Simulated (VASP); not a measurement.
# Ba3Ti4CdO12 (a cell with a defect) in VASP: a series of runs

Ba3Ti4CdO12 (a cell with a defect) is run at these levels: PBEsol, r2SCAN; tasks: single point.

Everything below comes from runs of VASP 6.6.1. Logs are shortened: lines on timing, memory, paths and dates and some standing lists are left out, and cuts for length are marked.

## Step 1: The cell of the first run

The cell holds a defect, 40 atoms: a = 7.940 Å, b = 7.940 Å, c = 7.940 Å, α = 90.00°, β = 90.00°, γ = 90.00°.

## Step 2: Single point, PBEsol

INCAR reads:

```
  PREC = Accurate
  ENCUT = 520
  EDIFF = 1E-7
  ISMEAR = -1
  SIGMA = 0.05
  LREAL = Auto
  LASPH = True
  NELM = 100
  ALGO = Normal
  ISIF = 2
  LWAVE = False
  LCHARG = False
  GGA = PS
  ISYM = 0
  NBANDS = 188
```

KPOINTS reads:

```
Automatic mesh
0
Gamma
  1 1 1
  0.25 0.25 0.25
```

POSCAR reads:

```
Ba3Ti4CdO12
1.0
    7.9404200000      0.0000000000      0.0000000000
    0.0000000000      7.9404200000      0.0000000000
    0.0000000000      0.0000000000      7.9404200000
Ba Cd Ti O
6 2 8 24
Direct
    0.9973180000      0.9962090000      0.9946380000
    0.9997890000      0.4957340000      0.9966360000
    0.9971660000      0.4968430000      0.4979680000
    0.4998600000      0.9972090000      0.9965730000
    0.4965670000      0.9979700000      0.4979250000
    0.4973040000      0.4946680000      0.9953440000
    0.9437460000      0.9780870000      0.4939020000
    0.4505320000      0.4876710000      0.4721680000
    0.2393370000      0.2384220000      0.2450100000
    0.2415340000      0.2396740000      0.7393910000
    0.2426560000      0.7466160000      0.2442630000
    0.2456860000      0.7407070000      0.7368730000
    0.7455000000      0.2438950000      0.2456320000
    0.7440490000      0.2428900000      0.7373510000
    0.7394860000      0.7381360000      0.2451970000
    0.7391820000      0.7383580000      0.7408670000
    0.2620510000      0.2477040000      0.0069830000
    0.2574770000      0.2675040000      0.5034380000
    0.2444690000      0.7568930000      0.0076230000
    0.2815430000      0.7302530000      0.5035230000
    0.7488340000      0.2526490000      0.0080480000
    0.7751080000      0.2357290000      0.5040610000
    0.7645060000      0.7493410000      0.0065750000
    0.7476910000      0.7577920000      0.5036720000
    0.0070410000      0.2467650000      0.2487320000
    0.0100950000      0.2523350000      0.7586830000
    0.0092660000      0.7748400000      0.2783090000
    0.0108300000      0.7639850000      0.7317290000
    0.5101530000      0.2737750000      0.2725750000
    0.5112920000      0.2588240000      0.7416980000
    0.5066630000      0.7456010000      0.2456590000
    0.5086800000      0.7529220000      0.7635580000
    0.2652460000      0.0059870000      0.2573250000
    0.2604440000      0.0062180000      0.7458390000
    0.2451440000      0.5071680000      0.2476890000
    0.2509590000      0.5064610000      0.7593600000
    0.7471120000      0.0056720000      0.2530150000
    0.7540470000      0.0043240000      0.7530780000
    0.7646040000      0.5057350000      0.2556080000
    0.7603070000      0.5046920000      0.7500220000
```

Potentials or basis: VASP PAW PBE potentials, release 64 (Ba_sv, Cd, Ti_sv, O).

Started as:

```sh
cat potpaw_PBE.64/Ba_sv/POTCAR potpaw_PBE.64/Cd/POTCAR potpaw_PBE.64/Ti_sv/POTCAR potpaw_PBE.64/O/POTCAR > POTCAR
mpirun -np 1 vasp_std > vasp.out
```

OUTCAR:

```text
PREC = Accurate
   ENCUT = 520
   EDIFF = 1E-7
   ISMEAR = -1
   LREAL = Auto
   LASPH = True
   NELM = 100
   ISIF = 2
   GGA = PS
   ISYM = 0

 ion  position               nearest neighbor table
   1  0.997  0.996  0.995-  23 2.70  38 2.72  19 2.73  26 2.77  28 2.79  25 2.83  21 2.84  37 2.86
                            27 2.86  34 2.88  17 2.90  33 2.98   9 3.37  10 3.41  11 3.41  13 3.44
   2  1.000  0.496  0.997-  26 2.70  40 2.73  36 2.74  23 2.75  21 2.78  39 2.78  35 2.79  25 2.81
                            19 2.84  17 2.87  28 2.99  27 3.15  11 3.40   9 3.42  12 3.44  15 3.45
   3  0.997  0.497  0.498-  39 2.67  22 2.72  40 2.75  18 2.76  35 2.80  25 2.80  27 2.81  28 2.82
                            26 2.84  24 2.87  36 2.89  20 2.92  12 3.35  16 3.40  10 3.41  14 3.42
   4  0.500  0.997  0.997-  32 2.68  17 2.74  34 2.75  19 2.79  33 2.79  38 2.80  31 2.81  37 2.83
                            21 2.83  23 2.88  30 2.90  29 3.10  13 3.40  15 3.43  14 3.44   9 3.44
   5  0.497  0.998  0.498-  33 2.65  34 2.72  20 2.73  24 2.76  37 2.78  29 2.83  31 2.83  30 2.84
                            18 2.86  32 2.87  38 2.88  22 2.91  14 3.36  10 3.39  16 3.42  13 3.43
   6  0.497  0.495  0.995-  17 2.71  36 2.71  30 2.75  32 2.76  21 2.77  31 2.82  29 2.82  35 2.83
                            40 2.86  19 2.89  23 2.93  39 2.96  15 3.37  16 3.39  13 3.43  11 3.46
   7  0.944  0.978  0.494-  24 2.34  27 2.41  22 2.45  37 2.48  38 2.56  28 2.60  16 3.18  15 3.19
                            14 3.27  13 3.29   5 3.55   3 3.84   1 3.99   1 4.00   3 4.14
   8  0.451  0.488  0.472-  18 2.34  20 2.36  29 2.37  35 2.42  31 2.76  36 2.78  30 2.85   9 3.16
                            11 3.20  12 3.33  10 3.34   3 3.61   6 3.80   5 3.91   5 4.07   6 4.17
   9  0.239  0.238  0.245-  25 1.85  33 1.86  17 1.90  18 2.07  35 2.13  29 2.18   8 3.16   1 3.37
                             2 3.42   4 3.44   5 3.44   3 3.46   6 3.50
  10  0.242  0.240  0.739-  26 1.85  34 1.86  18 1.89  36 2.13  17 2.13  30 2.15   8 3.34   5 3.39
                             1 3.41   3 3.41   2 3.46   4 3.48   6 3.51
  11  0.243  0.747  0.244-  19 1.88  27 1.89  35 1.90  33 2.07  20 2.09  31 2.10   8 3.20   2 3.40
                             1 3.41   3 3.43   6 3.46   4 3.46   5 3.48
  12  0.246  0.741  0.737-  36 1.87  28 1.87  20 1.88  32 2.10  34 2.11  19 2.15   8 3.33   3 3.35
                             5 3.43   2 3.44   6 3.47   1 3.49   4 3.53
  13  0.745  0.244  0.246-  21 1.89  37 1.89  29 1.90  22 2.07  25 2.08  39 2.09   7 3.29   4 3.40
                             5 3.43   6 3.43   1 3.44   2 3.46   3 3.47
  14  0.744  0.243  0.737-  30 1.85  22 1.87  38 1.90  40 2.09  26 2.12  21 2.15   7 3.27   5 3.36
                             3 3.42   4 3.44   6 3.47   1 3.47   2 3.52
  15  0.739  0.738  0.245-  31 1.85  39 1.86  23 1.91  24 2.06  37 2.13  27 2.18   7 3.19   6 3.37
                             4 3.43   2 3.45   3 3.45   5 3.46   1 3.51
  16  0.739  0.738  0.741-  32 1.84  40 1.86  24 1.89  38 2.12  23 2.12  28 2.17   7 3.18   6 3.39
[... 11 lines left out ...]
  27  0.009  0.775  0.278-  11 1.89  15 2.18   7 2.41   3 2.81   1 2.86   2 3.15
  28  0.011  0.764  0.732-  12 1.87  16 2.17   7 2.60   1 2.79   3 2.82   2 2.99
  29  0.510  0.274  0.273-  13 1.90   9 2.18   8 2.37   6 2.82   5 2.83   4 3.10
  30  0.511  0.259  0.742-  14 1.85  10 2.15   6 2.75   5 2.84   8 2.85   4 2.90
  31  0.507  0.746  0.246-  15 1.85  11 2.10   8 2.76   4 2.81   6 2.82   5 2.83
  32  0.509  0.753  0.764-  16 1.84  12 2.10   4 2.68   6 2.76   5 2.87
  33  0.265  0.006  0.257-   9 1.86  11 2.07   5 2.65   4 2.79   1 2.98
  34  0.260  0.006  0.746-  10 1.86  12 2.11   5 2.72   4 2.75   1 2.88
  35  0.245  0.507  0.248-  11 1.90   9 2.13   8 2.42   2 2.79   3 2.80   6 2.83
  36  0.251  0.506  0.759-  12 1.87  10 2.13   6 2.71   2 2.74   8 2.78   3 2.89
  37  0.747  0.006  0.253-  13 1.89  15 2.13   7 2.48   5 2.78   4 2.83   1 2.86
  38  0.754  0.004  0.753-  14 1.90  16 2.12   7 2.56   1 2.72   4 2.80   5 2.88
  39  0.765  0.506  0.256-  15 1.86  13 2.09   3 2.67   2 2.78   6 2.96
  40  0.760  0.505  0.750-  16 1.86  14 2.09   2 2.73   3 2.75   6 2.86

IMPORTANT INFORMATION: All symmetrisations will be switched off!
NOSYMM: (Re-)initialisation of all symmetry stuff for point group C_1.

----------------------------------------------------------------------------------------

                                     Primitive cell

  volume of cell :     500.6456

  direct lattice vectors                    reciprocal lattice vectors
     7.940420000  0.000000000  0.000000000     0.125937923  0.000000000  0.000000000
     0.000000000  7.940420000  0.000000000     0.000000000  0.125937923  0.000000000
     0.000000000  0.000000000  7.940420000     0.000000000  0.000000000  0.125937923

  length of vectors
     7.940420000  7.940420000  7.940420000     0.125937923  0.125937923  0.125937923

  position of ions in fractional coordinates (direct lattice)
     0.997318000  0.996209000  0.994638000
     0.999789000  0.495734000  0.996636000
     0.997166000  0.496843000  0.497968000
     0.499860000  0.997209000  0.996573000
     0.496567000  0.997970000  0.497925000
     0.497304000  0.494668000  0.995344000
[... 32 lines left out ...]
     0.764604000  0.505735000  0.255608000
     0.760307000  0.504692000  0.750022000

  ion indices of the primitive-cell ions
   primitive index   ion index
                 1           1
                 2           2
                 3           3
                 4           4
                 5           5
                 6           6
[... 32 lines left out ...]
                39          39
                40          40

----------------------------------------------------------------------------------------

 KPOINTS: Automatic mesh

Automatic generation of k-mesh.
 Grid dimensions read from file:
 generate k-points for:    1    1    1

 Generating k-lattice:

  Cartesian coordinates                     Fractional coordinates (reciprocal lattice)
     0.125937923  0.000000000  0.000000000     1.000000000  0.000000000  0.000000000
     0.000000000  0.125937923  0.000000000     0.000000000  1.000000000  0.000000000
     0.000000000  0.000000000  0.125937923     0.000000000  0.000000000  1.000000000

  Length of vectors
     0.125937923  0.125937923  0.125937923

  Shift w.r.t. Gamma in fractional coordinates (k-lattice)
     0.250000000  0.250000000  0.250000000

 Subroutine IBZKPT returns following result:
 ===========================================

 Found      4 irreducible k-points:

 Following reciprocal coordinates:
            Coordinates               Weight
  0.250000  0.250000  0.250000      2.000000
 -0.250000  0.250000  0.250000      2.000000
 -0.250000 -0.250000  0.250000      2.000000
  0.250000 -0.250000  0.250000      2.000000
   k-points           NKPTS =      4   k-points in BZ     NKDIM =      4   number of bands    NBANDS=    188
   number of dos      NEDOS =    301   number of ions     NIONS =     40
   total plane-waves  NPLWV = 216000
   dimension x,y,z NGX =    60 NGY =   60 NGZ =   60
   dimension x,y,z NGXF=   120 NGYF=  120 NGZF=  120
   ions per type =               6   2   8  24
   NGX,Y,Z   is equivalent  to a cutoff of  12.56, 12.56, 12.56 a.u.
   NGXF,Y,Z  is equivalent  to a cutoff of  25.12, 25.12, 25.12 a.u.
 SYSTEM =  unknown system
   PREC   = accura    normal or accurate (medium, high low for compatibility)
   ISTART =      0    job   : 0-new  1-cont  2-samecut
   ICHARG =      2    charge: 1-file 2-atom 10-const
   ISPIN  =      1    spin polarized calculation?
   LNONCOLLINEAR =      F non collinear calculations
   LSORBIT =      F    spin-orbit coupling
   LASPH  =      T    aspherical Exc in radial PAW
   ENCUT  =  520.0 eV  38.22 Ry    6.18 a.u.  14.76 14.76 14.76*2*pi/ulx,y,z
   NELM   =    100;   NELMIN=  2; NELMDL= -5     # of ELM steps
   EDIFF  = 0.1E-06   stopping-criterion for ELM
   LREAL  =      T    real-space projection
   EDIFFG = 0.1E-05   stopping-criterion for IOM
   NSW    =      0    number of steps for IOM
   IBRION =     -1    ionic relax: 0-MD 1-quasi-New 2-CG
   NFREE  =      0    steps in history (QN), initial steepest desc. (CG)
   ISIF   =      2    stress and relaxation
   ISYM   =      0    0-nonsym 1-usesym 2-fastsym
   POTIM  = 0.5000    time-step for ionic-motion
   TEBEG  =    0.0;   TEEND  =   0.0 temperature during run
   PSTRESS=    0.0 pullay stress
   NELECT =     324.0000    total number of electrons
   NUPDOWN=      -1.0000    fix difference up-down
   EMIN   =  10.00;   EMAX   =-10.00  energy-range for DOS
   EFERMI =   0.00;   METHOD = LEGACY
   ISMEAR =    -1;   SIGMA  =   0.05  broadening in eV -4-tet -1-fermi 0-gaus
   EFERMI_NEDOS =   21; number of points for ismear=-14 and -15
   IALGO  =     38    algorithm
   IMIX   =      4    mixing-type and parameters
     AMIX     =   0.40;   BMIX     =  1.00
     AMIX_MAG =   1.60;   BMIX_MAG =  1.00
  volume/ion in A,a.u.               =      12.52        84.46
  Fermi-wavevector in a.u.,A,eV,Ry     =   1.416054  2.675953 27.282508  2.005208
  Thomas-Fermi vector in A             =   2.537428
   LORBIT       =      0    0 simple, 1 ext, 2 COOP (PROOUT), +10 PAW based schemes
   GGA     = PS    functional components
   LHFCALC =     F    Hartree Fock is set to
   AEXX    =    0.0000 exact exchange contribution
   IVDW    =     0    specifies the selected vdW correction
   LEPSILON=     F    determine dielectric tensor
   LRPA    =     F    only Hartree local field effects (RPA)
 non-spin polarized calculation
  energy-cutoff  :      520.00
  volume of cell :      500.65
 maximum number of plane-waves:     13475
   NGX = 29   NGY = 29   NGZ = 29

 number of electron     324.0000026 magnetization

 Free energy of the ion-electron system (eV)
  ---------------------------------------------------
  ext. energy  EPLUGINS =         0.00000000
  ---------------------------------------------------
  free energy    TOTEN  =      -323.75517899 eV

  energy without entropy =     -323.75517899  energy(sigma->0) =     -323.75517899

 E-fermi :   4.6275     XC(G=0): -11.5507

 val. band max:        3.3721689119   @ k =   0.2500   0.2500   0.2500
 cond. band min:       6.0704645935   @ k =  -0.2500  -0.2500   0.2500
 fundamental gap:      2.6982956815
 Fermi energy:         4.6274943810

 k-point     1 :       0.2500    0.2500    0.2500
  band No.  band energies     occupation
      1     -52.5571      2.00000
      2     -52.5560      2.00000
      3     -52.5161      2.00000
      4     -52.5103      2.00000
      5     -52.5094      2.00000
      6     -52.5040      2.00000
[... 697 lines left out ...]
    173       7.1460      0.00000
    174       7.1722      0.00000
 [bands above 174 left out]

------------------------ aborting loop because EDIFF is reached ----------------------------------------

  FORCE on cell =-STRESS in cart. coord.  units (eV):
  Direction    XX          YY          ZZ          XY          YZ          ZX
  --------------------------------------------------------------------------------------
  -------------------------------------------------------------------------------------
  Total        6.8778501      0.1895975      1.4872688      3.0552421      0.3527850      2.1248631
  in kB       22.0106497      0.6067543      4.7595908      9.7774541      1.1289904      6.8000344
  external PRESSURE =       9.1256649 kB  Pullay stress =       0.0000000 kB

 VOLUME and BASIS-vectors are now :
 -----------------------------------------------------------------------------
  energy-cutoff  :      520.00
  volume of cell :      500.65
      direct lattice vectors                 reciprocal lattice vectors
     7.940420000  0.000000000  0.000000000     0.125937923  0.000000000  0.000000000
     0.000000000  7.940420000  0.000000000     0.000000000  0.125937923  0.000000000
     0.000000000  0.000000000  7.940420000     0.000000000  0.000000000  0.125937923

 POSITION                                       TOTAL-FORCE (eV/Angst)
 -----------------------------------------------------------------------------------
      7.91912      7.91032      7.89784         0.036366      0.038368      0.045855
      7.93874      3.93634      7.91371         0.039343      0.046217      0.021489
      7.91792      3.94514      3.95408         0.022608      0.056598      0.051325
      3.96910      7.91826      7.91321         0.055444      0.045741      0.027290
      3.94295      7.92430      3.95373         0.019727      0.057881      0.050205
      3.94880      3.92787      7.90345         0.044277      0.051090      0.045552
[... 32 lines left out ...]
      6.07128      4.01575      2.02963        -0.076763     -0.044938     -0.040278
      6.03716      4.00747      5.95549        -0.064933     -0.088240     -0.030130
 -----------------------------------------------------------------------------------
    total drift:                               -0.001249      0.002956     -0.008612

  FREE ENERGIE OF THE ION-ELECTRON SYSTEM (eV)
  ---------------------------------------------------
  free  energy   TOTEN  =      -323.7551789880 eV

  energy  without entropy=     -323.7551789880  energy(sigma->0) =     -323.75517899
```

Run time: 7 min. Hardware: 1 thread of Intel Xeon 6975P-C (Granite Rapids), shared host; peak memory 0.64 GiB.

Results:

```
Free energy            : -323.7552 eV
Pressure               : 0.9 GPa
Largest force          : 0.150 eV/Å
Band gap on the k mesh : 2.70 eV
```

Forces in eV/Å, atoms in the order of the input:
```
Ba   0.036  0.038  0.046
Ba   0.039  0.046  0.021
Ba   0.023  0.057  0.051
Ba   0.055  0.046  0.027
Ba   0.020  0.058  0.050
Ba   0.044  0.051  0.046
Cd   0.095  0.047  0.011
Cd   0.095  0.024  0.048
Ti   0.072  0.058  0.081
Ti   0.050  0.081  0.066
Ti   0.063  0.069  0.104
Ti   0.082  0.086  0.059
Ti   0.053  0.091  0.100
Ti   0.079  0.106  0.072
Ti   0.068  0.067  0.080
Ti   0.044  0.081  0.075
O   -0.039 -0.029 -0.047
O   -0.028 -0.058 -0.022
O   -0.012 -0.052 -0.053
O   -0.024 -0.047 -0.052
O   -0.022 -0.029 -0.051
O   -0.020 -0.063 -0.063
O   -0.044 -0.042 -0.055
O   -0.040 -0.057 -0.015
O   -0.030 -0.053  0.001
O   -0.076 -0.039 -0.063
O   -0.040 -0.003 -0.016
O   -0.030 -0.031 -0.050
O   -0.039 -0.015 -0.018
O   -0.047 -0.022 -0.067
O   -0.033 -0.038  0.005
O   -0.079 -0.030 -0.070
O   -0.090 -0.037 -0.049
O   -0.074 -0.085 -0.013
O   -0.009 -0.012 -0.022
O   -0.003 -0.047 -0.070
O    0.004 -0.027 -0.022
O   -0.004 -0.059 -0.055
O   -0.077 -0.045 -0.040
O   -0.065 -0.088 -0.030
```

Stress tensor (GPa, compression positive):
```
2.20 0.98 0.68
0.98 0.06 0.11
0.68 0.11 0.48
```

Caveat: the PAW data sets were made with another functional, which shifts forces and pressure a little; spin-orbit coupling is left out, which moves the levels of the heavy elements.

## Step 3: Single point, r2SCAN

POSCAR is that of step 2.

INCAR.step1 reads:

```
SYSTEM = Ba3Ti4CdO12
  PREC = Accurate
  ENCUT = 520
  ISMEAR = -1
  SIGMA = 0.05
  LREAL = Auto
  LASPH = .True.
  NELM = 60
  NBANDS = 188
  ISYM = 0
  GGA = PE
  ALGO = Normal
  EDIFF = 1E-4
  LWAVE = .True.
  LCHARG = .False.
```

INCAR.step2 reads:

```
SYSTEM = Ba3Ti4CdO12
  PREC = Accurate
  ENCUT = 520
  EDIFF = 1E-6
  ISMEAR = -1
  SIGMA = 0.05
  LREAL = Auto
  LASPH = .True.
  NELM = 60
  ALGO = Normal
  ISIF = 2
  LWAVE = .False.
  LCHARG = .False.
  METAGGA = R2SCAN
  LMIXTAU = .True.
  NBANDS = 188
  ISYM = 0
  ISTART = 1
```

KPOINTS is that of step 2.

Potentials or basis: VASP PAW PBE potentials, release 64 (Ba_sv, Cd, Ti_sv, O).

Started as:

```sh
cat potpaw_PBE.64/Ba_sv/POTCAR potpaw_PBE.64/Cd/POTCAR potpaw_PBE.64/Ti_sv/POTCAR potpaw_PBE.64/O/POTCAR > POTCAR
cp INCAR.step1 INCAR
mpirun -np 1 vasp_std > vasp.out
cp INCAR.step2 INCAR
mpirun -np 1 vasp_std > vasp.out
```

Wall time 14 min (1 thread of Intel Xeon 6975P-C (Granite Rapids), shared host); peak memory 0.71 GiB.

The run converged. Its results:

```yaml
Free_energy: -570.9505 eV
Pressure: 4.0 GPa
Largest_force: 0.260 eV/Å
Band_gap_on_the_k_mesh: 3.15 eV
```

Forces on the atoms (eV/Å):
```
Ba   0.060  0.056  0.075
Ba   0.060  0.093  0.046
Ba   0.025  0.072  0.066
Ba   0.080  0.081  0.061
Ba   0.018  0.072  0.063
Ba   0.067  0.074  0.067
Cd   0.230  0.102  0.018
Cd   0.229  0.051  0.112
Ti   0.142  0.108  0.140
Ti   0.112  0.128  0.094
Ti   0.078  0.134  0.170
Ti   0.121  0.177  0.104
Ti   0.069  0.158  0.160
Ti   0.126  0.183  0.130
Ti   0.146  0.129  0.127
Ti   0.100  0.115  0.122
O   -0.082 -0.043 -0.080
O   -0.059 -0.095 -0.046
O   -0.012 -0.074 -0.102
O   -0.066 -0.047 -0.070
O   -0.030 -0.041 -0.099
O   -0.051 -0.075 -0.080
O   -0.091 -0.061 -0.086
O   -0.066 -0.085 -0.034
O   -0.061 -0.117  0.040
O   -0.129 -0.101 -0.139
O   -0.081 -0.028 -0.033
O   -0.086 -0.027 -0.089
O   -0.076 -0.046 -0.034
O   -0.102 -0.005 -0.127
O   -0.063 -0.099  0.047
O   -0.124 -0.086 -0.148
O   -0.170 -0.067 -0.034
O   -0.147 -0.128 -0.061
O    0.031 -0.056  0.016
O    0.028 -0.093 -0.161
O    0.038 -0.072  0.011
O    0.020 -0.091 -0.139
O   -0.157 -0.074 -0.023
O   -0.132 -0.122 -0.083
```

Stress tensor (GPa, compression positive):
```
5.32 1.01 0.71
1.01 3.12 0.15
0.71 0.15 3.47
```

Levels at points of the mesh, in eV from the valence-band top:
| k point | band 160 | band 161 | band 162 | band 163 | band 164 | band 165 |
| --- | --- | --- | --- | --- | --- | --- |
| (0.25, 0.25, 0.25) | -0.10 | -0.08 | 0.00 | 3.21 | 3.35 | 3.36 |

Caveat: the PAW data sets were made with another functional, which shifts forces and pressure a little; spin-orbit coupling is left out, which moves the levels of the heavy elements.
